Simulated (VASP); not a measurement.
Method: PBE GGA, VASP's PBE PAW potentials (set 64) (plane waves; VASP).

Input for VASP

File KPOINTS:
```
Automatic mesh
0
gamma
 1 1 1
```

File POSCAR:
```
Ga31MgAs32
1
   11.5222104212    -0.0000000000    -0.0000000000
   -0.0000000000    11.5222104212     0.0000000000
    0.0000000000     0.0000000000    11.5222104212
Ga As Mg
31 32 1
Direct
  0.5000000000   0.0000000000   0.0000000000
  0.7500000000   0.2500000000   0.0000000000
  0.7500000000   0.0000000000   0.2500000000
  0.0000000000   0.0000000000   0.0000000000
  0.2500000000   0.2500000000   0.0000000000
  0.5000000000   0.5000000000   0.0000000000
  0.7500000000   0.7500000000   0.0000000000
  0.2500000000   0.0000000000   0.2500000000
  0.5000000000   0.2500000000   0.2500000000
  0.7500000000   0.5000000000   0.2500000000
  0.5000000000   0.0000000000   0.5000000000
  0.7500000000   0.2500000000   0.5000000000
  0.7500000000   0.0000000000   0.7500000000
  0.0000000000   0.5000000000   0.0000000000
  0.2500000000   0.7500000000   0.0000000000
  0.0000000000   0.2500000000   0.2500000000
  0.2500000000   0.5000000000   0.2500000000
  0.5000000000   0.7500000000   0.2500000000
  0.0000000000   0.0000000000   0.5000000000
  0.2500000000   0.2500000000   0.5000000000
  0.7500000000   0.7500000000   0.5000000000
  0.2500000000   0.0000000000   0.7500000000
  0.5000000000   0.2500000000   0.7500000000
  0.7500000000   0.5000000000   0.7500000000
  0.0000000000   0.7500000000   0.2500000000
  0.0000000000   0.5000000000   0.5000000000
  0.2500000000   0.7500000000   0.5000000000
  0.0000000000   0.2500000000   0.7500000000
  0.2500000000   0.5000000000   0.7500000000
  0.5000000000   0.7500000000   0.7500000000
  0.0000000000   0.7500000000   0.7500000000
  0.6250000000   0.1250000000   0.1250000000
  0.8750000000   0.3750000000   0.1250000000
  0.8750000000   0.1250000000   0.3750000000
  0.1250000000   0.1250000000   0.1250000000
  0.3750000000   0.3750000000   0.1250000000
  0.6250000000   0.6250000000   0.1250000000
  0.8750000000   0.8750000000   0.1250000000
  0.3750000000   0.1250000000   0.3750000000
  0.6254130000   0.3791350000   0.3785160000
  0.8750000000   0.6250000000   0.3750000000
  0.6250000000   0.1250000000   0.6250000000
  0.8750000000   0.3750000000   0.6250000000
  0.8750000000   0.1250000000   0.8750000000
  0.1250000000   0.6250000000   0.1250000000
  0.3750000000   0.8750000000   0.1250000000
  0.1250000000   0.3750000000   0.3750000000
  0.3759360000   0.6266890000   0.3753570000
  0.6250000000   0.8750000000   0.3750000000
  0.1250000000   0.1250000000   0.6250000000
  0.3760740000   0.3791450000   0.6264650000
  0.6228940000   0.6213760000   0.6265390000
  0.8750000000   0.8750000000   0.6250000000
  0.3750000000   0.1250000000   0.8750000000
  0.6250000000   0.3750000000   0.8750000000
  0.8750000000   0.6250000000   0.8750000000
  0.1250000000   0.8750000000   0.3750000000
  0.1250000000   0.6250000000   0.6250000000
  0.3750000000   0.8750000000   0.6250000000
  0.1250000000   0.3750000000   0.8750000000
  0.3750000000   0.6250000000   0.8750000000
  0.6250000000   0.8750000000   0.8750000000
  0.1250000000   0.8750000000   0.8750000000
  0.4995300000   0.4975620000   0.5034130000
```

**INCAR**
```
ALGO  =  Fast
EDIFF  =  1E-5
EDIFFG  =  -0.03
ENCUT  =  400
GGA  =  PE
IBRION  =  2
ISIF  =  2
ISMEAR  =  0
ISPIN  =  2
ISYM  =  0
LASPH  =  T
LCHARG  =  F
LMAXMIX  =  4
LORBIT  =  10
LREAL  =  Auto
LWAVE  =  F
MAGMOM  =  64*0.0156
NELECT  =  253.0
NELM  =  100
NELMIN  =  4
NSW  =  60
NUPDOWN  =  1
PREC  =  Normal
SIGMA  =  0.05
SYSTEM  =  Ga31MgAs32
```

POTCAR, in this order: Ga As Mg (PBE.64 set). Program: vasp_gam.

The run wrote:

**OUTCAR**
```
 ion  position               nearest neighbor table
   1  0.500  0.000  0.000-  32 2.49  46 2.49  54 2.49  62 2.49
   2  0.750  0.250  0.000-  32 2.49  33 2.49  44 2.49  55 2.49
   3  0.750  0.000  0.250-  32 2.49  34 2.49  38 2.49  49 2.49
   4  0.000  0.000  0.000-  35 2.49  38 2.49  44 2.49  63 2.49
   5  0.250  0.250  0.000-  35 2.49  36 2.49  54 2.49  60 2.49
   6  0.500  0.500  0.000-  36 2.49  37 2.49  55 2.49  61 2.49
   7  0.750  0.750  0.000-  37 2.49  38 2.49  56 2.49  62 2.49
   8  0.250  0.000  0.250-  35 2.49  39 2.49  46 2.49  57 2.49
   9  0.500  0.250  0.250-  32 2.49  36 2.49  39 2.49  40 2.55
  10  0.750  0.500  0.250-  40 2.49  37 2.49  33 2.49  41 2.49
  11  0.500  0.000  0.500-  39 2.49  42 2.49  49 2.49  59 2.49
  12  0.750  0.250  0.500-  34 2.49  42 2.49  43 2.49  40 2.50
  13  0.750  0.000  0.750-  42 2.49  44 2.49  53 2.49  62 2.49
  14  0.000  0.500  0.000-  33 2.49  45 2.49  56 2.49  60 2.49
  15  0.250  0.750  0.000-  45 2.49  46 2.49  61 2.49  63 2.49
  16  0.000  0.250  0.250-  33 2.49  34 2.49  35 2.49  47 2.49
  17  0.250  0.500  0.250-  36 2.49  45 2.49  47 2.49  48 2.51
  18  0.500  0.750  0.250-  48 2.48  46 2.49  37 2.49  49 2.49
  19  0.000  0.000  0.500-  34 2.49  50 2.49  53 2.49  57 2.49
  20  0.250  0.250  0.500-  39 2.49  47 2.49  50 2.49  51 2.54
  21  0.750  0.750  0.500-  41 2.49  49 2.49  53 2.49  52 2.54
  22  0.250  0.000  0.750-  50 2.49  54 2.49  59 2.49  63 2.49
  23  0.500  0.250  0.750-  42 2.49  54 2.49  55 2.49  51 2.51
  24  0.750  0.500  0.750-  52 2.47  43 2.49  55 2.49  56 2.49
  25  0.000  0.750  0.250-  38 2.49  41 2.49  45 2.49  57 2.49
  26  0.000  0.500  0.500-  41 2.49  43 2.49  47 2.49  58 2.49
  27  0.250  0.750  0.500-  48 2.49  57 2.49  58 2.49  59 2.49
  28  0.000  0.250  0.750-  43 2.49  44 2.49  50 2.49  60 2.49
  29  0.250  0.500  0.750-  51 2.46  58 2.49  60 2.49  61 2.49
  30  0.500  0.750  0.750-  59 2.49  61 2.49  62 2.49  52 2.50
  31  0.000  0.750  0.750-  53 2.49  56 2.49  58 2.49  63 2.49
  32  0.625  0.125  0.125-   1 2.49   2 2.49   3 2.49   9 2.49
  33  0.875  0.375  0.125-   2 2.49  10 2.49  14 2.49  16 2.49
  34  0.875  0.125  0.375-   3 2.49  12 2.49  16 2.49  19 2.49
  35  0.125  0.125  0.125-   4 2.49   5 2.49   8 2.49  16 2.49
  36  0.375  0.375  0.125-   5 2.49   6 2.49   9 2.49  17 2.49
  37  0.625  0.625  0.125-   6 2.49   7 2.49  10 2.49  18 2.49
  38  0.875  0.875  0.125-   3 2.49   4 2.49   7 2.49  25 2.49
  39  0.375  0.125  0.375-   8 2.49   9 2.49  11 2.49  20 2.49
...
```

**OSZICAR**
```
       N       E                     dE             d eps       ncg     rms          rms(c)
DAV:   1     0.151152290708E+04    0.15115E+04   -0.91135E+04   636   0.112E+03
DAV:   2    -0.742773778447E+02   -0.15858E+04   -0.15047E+04   818   0.201E+02
DAV:   3    -0.260847859512E+03   -0.18657E+03   -0.18266E+03   744   0.718E+01
DAV:   4    -0.266754043554E+03   -0.59062E+01   -0.58466E+01   736   0.135E+01
DAV:   5    -0.266903121954E+03   -0.14908E+00   -0.14853E+00   776   0.205E+00    0.201E+01
RMM:   6    -0.262838506965E+03    0.40646E+01   -0.62843E+00   636   0.350E+00    0.118E+01
RMM:   7    -0.262181856125E+03    0.65665E+00   -0.95845E+00   637   0.419E+00    0.264E+00
RMM:   8    -0.262081092912E+03    0.10076E+00   -0.12840E+00   636   0.207E+00    0.761E-01
RMM:   9    -0.262074813778E+03    0.62791E-02   -0.79640E-02   642   0.580E-01    0.343E-01
RMM:  10    -0.262076520909E+03   -0.17071E-02   -0.26695E-02   642   0.252E-01    0.204E-01
RMM:  11    -0.262078432690E+03   -0.19118E-02   -0.52042E-03   639   0.139E-01    0.752E-02
RMM:  12    -0.262079051788E+03   -0.61910E-03   -0.16806E-03   670   0.736E-02    0.358E-02
RMM:  13    -0.262079098433E+03   -0.46644E-04   -0.36275E-04   673   0.316E-02    0.142E-02
RMM:  14    -0.262079127675E+03   -0.29242E-04   -0.11128E-04   638   0.184E-02    0.960E-03
RMM:  15    -0.262079125449E+03    0.22259E-05   -0.21954E-05   414   0.814E-03
   1 F= -.26207913E+03 E0= -.26204115E+03  d E =-.262079E+03  mag=     1.0000
       N       E                     dE             d eps       ncg     rms          rms(c)
DAV:   1    -0.262267885611E+03   -0.18876E+00   -0.75708E+00   696   0.421E+00    0.852E-01
RMM:   2    -0.262302248123E+03   -0.34363E-01   -0.41895E-01   636   0.976E-01    0.257E-01
RMM:   3    -0.262306026248E+03   -0.37781E-02   -0.54675E-02   650   0.368E-01    0.169E-01
RMM:   4    -0.262306082104E+03   -0.55856E-04   -0.12945E-02   641   0.163E-01    0.633E-02
RMM:   5    -0.262306367351E+03   -0.28525E-03   -0.27519E-03   707   0.713E-02    0.469E-02
RMM:   6    -0.262306394108E+03   -0.26757E-04   -0.33070E-04   632   0.279E-02    0.285E-02
RMM:   7    -0.262306406549E+03   -0.12441E-04   -0.95116E-05   562   0.160E-02    0.871E-03
RMM:   8    -0.262306407358E+03   -0.80911E-06   -0.22972E-05   420   0.732E-03
   2 F= -.26230641E+03 E0= -.26226834E+03  d E =-.227282E+00  mag=     1.0000
       N       E                     dE             d eps       ncg     rms          rms(c)
DAV:   1    -0.262330213072E+03   -0.23807E-01   -0.27281E+00   680   0.260E+00    0.485E-01
RMM:   2    -0.262342210568E+03   -0.11997E-01   -0.14781E-01   636   0.600E-01    0.155E-01
RMM:   3    -0.262343587502E+03   -0.13769E-02   -0.19793E-02   646   0.227E-01    0.967E-02
RMM:   4    -0.262343612123E+03   -0.24621E-04   -0.42442E-03   642   0.963E-02    0.410E-02
RMM:   5    -0.262343702093E+03   -0.89970E-04   -0.88311E-04   692   0.428E-02    0.283E-02
RMM:   6    -0.262343712267E+03   -0.10174E-04   -0.10893E-04   512   0.172E-02    0.139E-02
RMM:   7    -0.262343717035E+03   -0.47677E-05   -0.28070E-05   426   0.894E-03
   3 F= -.26234372E+03 E0= -.26230562E+03  d E =-.264592E+00  mag=     1.0000
       N       E                     dE             d eps       ncg     rms          rms(c)
DAV:   1    -0.262357458169E+03   -0.13746E-01   -0.41199E-01   696   0.117E+00    0.220E-01
RMM:   2    -0.262359497241E+03   -0.20391E-02   -0.26437E-02   636   0.290E-01    0.715E-02
RMM:   3    -0.262359827722E+03   -0.33048E-03   -0.39431E-03   657   0.116E-01    0.447E-02
RMM:   4    -0.262359842566E+03   -0.14843E-04   -0.62136E-04   638   0.465E-02    0.188E-02
RMM:   5    -0.262359858012E+03   -0.15446E-04   -0.15576E-04   649   0.219E-02    0.936E-03
RMM:   6    -0.262359860212E+03   -0.22002E-05   -0.25913E-05   423   0.936E-03
   4 F= -.26235986E+03 E0= -.26232162E+03  d E =-.161432E-01  mag=     1.0000
       N       E                     dE             d eps       ncg     rms          rms(c)
DAV:   1    -0.262362551166E+03   -0.26932E-02   -0.29010E-01   688   0.984E-01    0.185E-01
RMM:   2    -0.262363995410E+03   -0.14442E-02   -0.18687E-02   636   0.244E-01    0.600E-02
RMM:   3    -0.262364229794E+03   -0.23438E-03   -0.27957E-03   658   0.978E-02    0.376E-02
RMM:   4    -0.262364240828E+03   -0.11035E-04   -0.44165E-04   638   0.391E-02    0.160E-02
RMM:   5    -0.262364251876E+03   -0.11048E-04   -0.11022E-04   600   0.184E-02    0.807E-03
RMM:   6    -0.262364253512E+03   -0.16354E-05   -0.18219E-05   403   0.779E-03
   5 F= -.26236425E+03 E0= -.26232592E+03  d E =-.205365E-01  mag=     1.0000
       N       E                     dE             d eps       ncg     rms          rms(c)
DAV:   1    -0.262369548361E+03   -0.52965E-02   -0.17389E-01   664   0.762E-01    0.138E-01
RMM:   2    -0.262370342732E+03   -0.79437E-03   -0.99201E-03   636   0.182E-01    0.473E-02
RMM:   3    -0.262370490129E+03   -0.14740E-03   -0.15416E-03   668   0.739E-02    0.293E-02
RMM:   4    -0.262370493088E+03   -0.29595E-05   -0.22048E-04   642   0.287E-02    0.113E-02
RMM:   5    -0.262370498666E+03   -0.55779E-05   -0.49518E-05   481   0.133E-02
   6 F= -.26237050E+03 E0= -.26233204E+03  d E =-.624515E-02  mag=     1.0000
       N       E                     dE             d eps       ncg     rms          rms(c)
DAV:   1    -0.262371662566E+03   -0.11695E-02   -0.38240E-01   652   0.113E+00    0.204E-01
RMM:   2    -0.262373431056E+03   -0.17685E-02   -0.21957E-02   636   0.271E-01    0.709E-02
RMM:   3    -0.262373763457E+03   -0.33240E-03   -0.34319E-03   668   0.110E-01    0.446E-02
RMM:   4    -0.262373770719E+03   -0.72619E-05   -0.49168E-04   642   0.429E-02    0.169E-02
RMM:   5    -0.262373783272E+03   -0.12553E-04   -0.11123E-04   588   0.199E-02    0.904E-03
RMM:   6    -0.262373784974E+03   -0.17023E-05   -0.27305E-05   431   0.891E-03
   7 F= -.26237378E+03 E0= -.26233524E+03  d E =-.953146E-02  mag=     1.0000
       N       E                     dE             d eps       ncg     rms          rms(c)
DAV:   1    -0.262375371295E+03   -0.15880E-02   -0.97299E-02   696   0.587E-01    0.106E-01
RMM:   2    -0.262375787931E+03   -0.41664E-03   -0.52986E-03   636   0.136E-01    0.361E-02
RMM:   3    -0.262375863963E+03   -0.76032E-04   -0.85970E-04   668   0.555E-02    0.224E-02
RMM:   4    -0.262375868431E+03   -0.44680E-05   -0.12721E-04   627   0.220E-02    0.930E-03
RMM:   5    -0.262375871017E+03   -0.25856E-05   -0.26615E-05   430   0.101E-02
   8 F= -.26237587E+03 E0= -.26233732E+03  d E =-.208604E-02  mag=     1.0000
```

OUTCAR:
```
------------------------ aborting loop because EDIFF is reached ----------------------------------------
  FORCE on cell =-STRESS in cart. coord.  units (eV):
  Direction    XX          YY          ZZ          XY          YZ          ZX
  --------------------------------------------------------------------------------------
  Total      -11.5163854    -11.5367245    -11.5154204      0.0144690      0.1267233      0.0707965
  in kB      -12.0620011    -12.0833039    -12.0609905      0.0151545      0.1327271      0.0741506
  external PRESSURE =     -12.0687651 kB  Pullay stress =       0.0000000 kB
  volume of cell :     1529.70
      direct lattice vectors                 reciprocal lattice vectors
    11.522210421  0.000000000  0.000000000     0.086788903  0.000000000  0.000000000
     0.000000000 11.522210421  0.000000000     0.000000000  0.086788903  0.000000000
     0.000000000  0.000000000 11.522210421     0.000000000  0.000000000  0.086788903
  FREE ENERGIE OF THE ION-ELECTRON SYSTEM (eV)
  ---------------------------------------------------
  free  energy   TOTEN  =      -262.3758710168 eV

  energy  without entropy=     -262.2987679182  energy(sigma->0) =     -262.33731947

 total charge

# of ion       s       p       d       tot
------------------------------------------
    1        1.066   1.146   0.124   2.336
    2        1.060   1.127   0.121   2.307
    3        1.060   1.126   0.121   2.307
    4        1.059   1.124   0.120   2.304
    5        1.060   1.126   0.121   2.307
    6        1.059   1.126   0.121   2.306
    7        1.060   1.126   0.121   2.307
    8        1.060   1.126   0.121   2.307
    9        1.060   1.132   0.123   2.316
   10        1.060   1.133   0.123   2.316
   11        1.059   1.126   0.121   2.306
   12        1.060   1.132   0.123   2.316
   13        1.060   1.127   0.121   2.307
   14        1.066   1.147   0.124   2.337
   15        1.060   1.126   0.121   2.307
   16        1.060   1.126   0.121   2.307
   17        1.060   1.133   0.123   2.317
   18        1.060   1.133   0.123   2.316
   19        1.066   1.146   0.124   2.336
   20        1.060   1.132   0.123   2.315
   21        1.060   1.132   0.123   2.315
   22        1.060   1.127   0.121   2.307
   23        1.060   1.132   0.123   2.315
   24        1.060   1.132   0.123   2.315
   25        1.060   1.126   0.121   2.307
   26        1.059   1.126   0.121   2.306
   27        1.060   1.132   0.123   2.316
   28        1.060   1.126   0.121   2.307
   29        1.060   1.132   0.123   2.316
   30        1.060   1.132   0.123   2.315
   31        1.060   1.126   0.121   2.307
   32        1.203   1.572   0.024   2.800
   33        1.203   1.572   0.024   2.800
   34        1.203   1.572   0.024   2.799
   35        1.202   1.568   0.024   2.794
   36        1.201   1.568   0.023   2.793
   37        1.201   1.568   0.023   2.792
   38        1.202   1.568   0.024   2.794
   39        1.201   1.568   0.023   2.792
   40        1.201   1.604   0.020   2.825
   41        1.201   1.568   0.023   2.792
   42        1.201   1.568   0.023   2.792
   43        1.201   1.568   0.023   2.792
   44        1.202   1.568   0.024   2.794
   45        1.203   1.572   0.024   2.800
   46        1.203   1.572   0.024   2.799
   47        1.201   1.568   0.023   2.792
   48        1.201   1.604   0.020   2.825
   49        1.201   1.568   0.023   2.792
   50        1.203   1.572   0.024   2.800
   51        1.201   1.603   0.020   2.825
   52        1.201   1.603   0.020   2.825
   53        1.203   1.572   0.024   2.800
   54        1.203   1.572   0.024   2.799
   55        1.201   1.568   0.023   2.792
   56        1.203   1.572   0.024   2.799
   57        1.203   1.572   0.024   2.799
   58        1.201   1.568   0.023   2.792
   59        1.201   1.568   0.023   2.792
   60        1.203   1.572   0.024   2.799
   61        1.201   1.568   0.023   2.792
   62        1.203   1.572   0.024   2.799
   63        1.202   1.568   0.024   2.794
   64        0.183   0.157   0.028   0.368
--------------------------------------------------
tot         71.527  85.564   4.554 161.645

 magnetization (x)

# of ion       s       p       d       tot
------------------------------------------
    1       -0.001   0.003   0.003   0.005
    2       -0.001   0.002   0.002   0.004
    3       -0.001   0.002   0.002   0.004
    4       -0.001   0.002   0.002   0.004
    5       -0.001   0.002   0.002   0.004
    6       -0.001   0.002   0.002   0.003
    7       -0.001   0.002   0.002   0.004
    8       -0.001   0.002   0.002   0.004
    9       -0.001   0.003   0.002   0.004
   10       -0.001   0.003   0.002   0.004
   11       -0.001   0.002   0.002   0.003
   12       -0.001   0.003   0.002   0.004
   13       -0.001   0.002   0.002   0.004
   14       -0.001   0.003   0.003   0.005
   15       -0.001   0.002   0.002   0.004
   16       -0.001   0.002   0.002   0.004
   17       -0.001   0.003   0.002   0.004
...
```
(Selected blocks of OUTCAR.)

CONTCAR:
```
Ga31MgAs32
   1.00000000000000
    11.5222104212000005    0.0000000000000000    0.0000000000000000
     0.0000000000000000   11.5222104212000005    0.0000000000000000
     0.0000000000000000    0.0000000000000000   11.5222104212000005
  Ga              As              Mg
    31    32     1
Direct
     0.5000583869041227    0.0001883871494696    0.0002616552975506
     0.7496716551637138    0.2501282006232441    0.0001364003871908
     0.7496469848352502    0.9998522078708507    0.2504117031156719
     0.0000037859119424    0.9999803948151642    0.9999726651155995
     0.2505721006399998    0.2503966534176441    0.0004160474051303
     0.4999596203311064    0.4999148247800477    0.0002062542076681
     0.7496346626785226    0.7496799761816989    0.0001272822907408
     0.2505415119598783    0.0004658852058342    0.2505093485860304
     0.5025830833566604    0.2498214805450964    0.2498165527047979
     0.7508740745560977    0.4981507783113619    0.2493766058676412
     0.4999747239826535    0.0001027605438339    0.4999451812196775
     0.7507929894205130    0.2494380096154471    0.4979458442797174
     0.7496377798983347    0.0001751778594692    0.7495365708622889
     0.9999492923615761    0.4999858878125281    0.0003588445918363
     0.2502154593381594    0.7498198295039789    0.0001486228620492
     0.0002999952812584    0.2504374699983359    0.2504407255681085
     0.2495583631859151    0.5022544165680969    0.2494400156320231
     0.4981051079428439    0.7508473184355571    0.2493038248467079
     0.9998741092911251    0.9999330253315780    0.5000082432852696
     0.2493703290304414    0.2494845500069632    0.5023209732213424
     0.7503683185819049    0.7503492166721647    0.5024490121674332
     0.2503356075677149    0.9998973910540734    0.7496259248665835
     0.4980048555694078    0.2492347343339215    0.7509518606762101
     0.7509986988149783    0.5019209463150660    0.7511097655617035
     0.9998821618773573    0.7497355501671097    0.2504153943738596
     0.0000703033857226    0.4999842393906039    0.4999299492714261
     0.2493680114734255    0.7508684817389447    0.4978352766110295
     0.9999779436966824    0.2502040576038870    0.7496261680297819
     0.2486417457797261    0.4982974229561881    0.7514041604922806
     0.5019184716610769    0.7509259874774712    0.7510449492768813
     0.0000257794883674    0.7498353866254900    0.7495308864574736
     0.6251435854496965    0.1241845749098197    0.1243954429464508
     0.8758757181088384    0.3747062658521315    0.1242354029600396
     0.8759186571082247    0.1241237511539515    0.3747732965179184
     0.1250873423941235    0.1250920714494451    0.1251266108796585
     0.3751963652059260    0.3751009505905545    0.1257266740012203
     0.6249024981243257    0.6249128641206566    0.1255015715698816
     0.8748881388400653    0.8749293099105521    0.1250982838755256
     0.3752237479508972    0.1257447317525988    0.3751910084482688
     0.6293686577696515    0.3713632430626795    0.3712616744138402
     0.8745371663507517    0.6249974743476546    0.3752073249315864
     0.6248785770346901    0.1255199189997663    0.6248612582897298
     0.8746523219756380    0.3750697937553364    0.6249818767663137
     0.8748853497875078    0.1250407606269830    0.8749188330872648
     0.1240619502496529    0.6252011606298469    0.1242511103347280
     0.3747734022598123    0.8760702440383218    0.1242129492173829
     0.1255900747468761    0.3751581922438424    0.3751040131403593
     0.3708621419897857    0.6293719834022011    0.3707891342974167
     0.6249338227246438    0.8744894696807455    0.3752171916541102
     0.1240349327537755    0.1239661555655744    0.6252095448925713
     0.3701640809958825    0.3707609899388525    0.6301560479587612
     0.6291807843661404    0.6291638367812947    0.6298685555028765
     0.8757357763215540    0.8758931927978461    0.6251734021737079
     0.3747153331150356    0.1239922187856354    0.8760716847207539
     0.6249837474132768    0.3749863541021619    0.8747902270267732
     0.8760982718544488    0.6252939931251730    0.8761027288064829
     0.1240947753360309    0.8760809929509211    0.3747794679764083
     0.1253784497148297    0.6250522159084168    0.6248460024312918
     0.3750792185571262    0.8745892991836151    0.6249136953351759
     0.1238339988390116    0.3746102656194002    0.8763123095847239
     0.3749787041667088    0.6250291047241988    0.8748735563914697
     0.6252356925957631    0.8761423888560471    0.8760793226640561
     0.1250463455580413    0.8749379904789576    0.8749133262665755
     0.4995914563747980    0.5000205917436962    0.5007397618049755
```

The cell is charged, with a uniform compensating background. The supercell is sampled at Γ alone, which is coarse: total energies, pressure and levels can be off, energies of defects by several tenths of an eV.

The cell is a supercell with a defect, built from GaAs (zinc blende): Mg_Ga, charge +2. Mg on a Ga site is an acceptor, so this charge is no true state of the defect: the missing electrons are holes in the valence band of GaAs, spread over the As atoms of the whole cell. The total moment was held at 1 μB, and other spin states weren't tried.
